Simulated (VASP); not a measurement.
```yaml
crystal:
  lattice:
    - [-0.04712, 3.14151, 3.14151]
    - [3.14151, -0.04712, 3.14151]
    - [3.09438, 3.09438, 0.00000]
  atoms:
    - { symbol: Ba, position: [0.00000, 0.00000, 0.00000] }
    - { symbol: F, position: [0.25292, 0.25292, 0.24708] }
    - { symbol: F, position: [0.74708, 0.74708, 0.75292] }
```

All values below come from PBE GGA, VASP's PBE PAW potentials (set 64) (plane waves; VASP). Run with 600 eV cut-off, 8×8×8 Γ-centred mesh, Gaussian smearing of 0.050 eV, potentials Ba_sv F.

Question: Predict the energy per atom (σ→0).

Answer: 
| Item | Value |
|---|---|
| energy per atom (σ→0) | -5.710 eV/atom |

The absolute energy has meaning only against runs of the same code, potentials and settings.

The compound is BaF2 in the fluorite structure. This cell was strained or had an atom moved on purpose. Symmetry was kept, so distortions that lower it aren't found.
